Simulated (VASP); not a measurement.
A run of VASP 6.6.1 is set up as follows.

INCAR

```
PREC = Accurate
ENCUT = 520
EDIFF = 1E-6
ISMEAR = 0
SIGMA = 0.1
LREAL = F
LASPH = T
NELM = 100
ALGO = Normal
ISIF = 2
LWAVE = F
LCHARG = T
LDIPOL = T
IDIPOL = 3
DIPOL = 0.5 0.5 0.500
GGA = PE
IVDW = 12
LELF = T
LVHAR = T
LVACPOTAV = T
NBANDS = 22
```

Contents of KPOINTS:

```
Automatic mesh
0
Gamma
  12 12 1
```

POSCAR

```
LuAs
1.0
    3.8554890496      0.0000000000      0.0000000000
    0.0000000000      3.8554890496      0.0000000000
    0.0000000000      0.0000000000     28.0000000000
Lu As
1 1
Direct
    0.0000000000      0.0000000000      0.4999853794
    0.5000000000      0.5000000000      0.5000146206
```

Potentials or basis: VASP PAW PBE potentials, release 64 (Lu, As).

Launch:

```bash
$ cat potpaw_PBE.64/Lu/POTCAR potpaw_PBE.64/As/POTCAR > POTCAR
$ mpirun -np 1 vasp_std > vasp.out
```

(1) What does it give for the band gap on the k mesh?

(2) What does it give for the dispersion energy per atom?

## Answers

(1) none (metal or under the smearing width).

(2) -0.155 eV.

Time and hardware: the PBE+D3(BJ) single point behind this (2 atoms in its input) took 4.2 min (wall time) on one MPI rank of AMD EPYC 9R45 (Zen 5). The host was shared with other jobs, which can slow a run.
